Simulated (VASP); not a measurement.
KF (rock salt) is relaxed at rising pressure, each step from the one before. Symmetry mostly holds the structure type, and other phases were not tried. The mesh follows the cell, and a change of mesh leaves a small step in the series.

Given:

```
KF
1.0
    0.00000     2.65578     2.65578
    2.65578     0.00000     2.65578
    2.65578     2.65578     0.00000
K F
1 1
Direct
  0.00000   0.00000   0.00000
  0.50000   0.50000   0.50000
```

Method: PBEsol GGA, VASP's PBE PAW potentials (set 64) (plane waves; VASP). Run with 620 eV cut-off, 9×9×9 Γ-centred mesh, Gaussian smearing of 0.050 eV, potentials K_sv F.

```
P (GPa)  V (Å³/atom)  H − H(0) (eV/atom)  space group    k-mesh
-------  -----------  ------------------  -----------  --------
0              18.73               0.000        Fm-3m     9×9×9
5              16.74               0.552        Fm-3m     9×9×9
10                 …                   …        Fm-3m     9×9×9
20             14.03               1.978        Fm-3m     9×9×9
30             13.06               2.823        Fm-3m  10×10×10
45                 …                   …        Fm-3m  10×10×10
```

Question: Fill in the missing entries.

Answer: 
- 10, V (Å³/atom): 15.50
- 10, H − H(0) (eV/atom): 1.057
- 45, V (Å³/atom): 12.05
- 45, H − H(0) (eV/atom): 3.998

Pressures at which the relaxation failed are left out.

The compound is KF in the rock salt structure.
